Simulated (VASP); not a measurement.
Input of a VASP 6.6.1 run:

INCAR

```
SYSTEM = Ca3AgC
PREC     = Accurate       ! precision mode
ENCUT    = 520            ! plane-wave cutoff, eV
EDIFF    = 1E-6           ! SCF threshold, eV
ISMEAR   = -1             ! smearing method
SIGMA    = 0.1295         ! smearing width, eV
LREAL    = .FALSE.        ! projectors in reciprocal space
LASPH    = .TRUE.         ! aspherical terms in the spheres
NELM     = 100            ! most SCF steps
ALGO     = Fast           ! electronic algorithm
ISIF     = 2              ! what is computed and relaxed
LWAVE    = .FALSE.        ! write WAVECAR
LCHARG   = .FALSE.        ! write CHGCAR
GGA      = PE             ! functional
NELECT   = 91.0         
NBANDS   = 56             ! bands
```

File KPOINTS:

```
Automatic mesh
0
Gamma
  3 4 3
  0 0 0.5
```

POSCAR

```
Ca3AgC
1.0
    4.5508440000     -0.1152870000     -4.6407710000
   -0.0289920000      4.4814710000      0.0862950000
    4.6457380000      0.0573030000      4.7356650000
Ag Ca C
2 6 2
Direct
    0.0014840000      0.5079280000      0.5036660000
    0.2484080000      0.9875500000      0.7545550000
    0.4979260000      0.4898950000      0.9973210000
    0.2523070000      0.0008600000      0.2363450000
    0.7590150000      0.0037590000      0.7344180000
    0.0021530000      0.5131830000      0.0020780000
    0.5102160000      0.5016160000      0.4993190000
    0.7561630000      0.0207150000      0.2420490000
    0.9989090000      0.0070670000      0.0016420000
    0.5033950000      0.9884330000      0.4935590000
```

Potentials or basis: VASP PAW PBE potentials, release 64 (Ag, Ca_sv, C).

The run is started by

```console
$ cat potpaw_PBE.64/Ag/POTCAR potpaw_PBE.64/Ca_sv/POTCAR potpaw_PBE.64/C/POTCAR > POTCAR
$ mpirun -np 1 vasp_std > vasp.out
```

Task: Estimate the largest force.

Result: 1.445 eV/Å.

Task: What does it give for the band gap on the k mesh?

Result: None (metal or under the smearing width).

Forces in eV/Å, atoms in the order of the input:
```
Ag   0.138  0.044 -0.218
Ag  -0.084  0.147 -0.481
Ca  -0.995  0.268 -0.286
Ca   0.804 -0.184  1.187
Ca   0.488  0.061 -0.758
Ca  -0.184 -0.421 -0.634
Ca  -0.172 -0.768  0.832
Ca   1.083 -0.339  0.443
C   -0.615  0.381 -0.547
C   -0.463  0.811  0.463
```

Caveat: the cell carries a net charge on a neutralising background, which shifts energy and pressure; the cell is charged against a uniform background, so pressure and absolute levels hang on convention.

Cost: the PBE single point behind this (10 atoms in its input) took 4.7 min of wall time on one MPI rank of AMD EPYC 9R45 (Zen 5). The host was shared, so the time is rough.
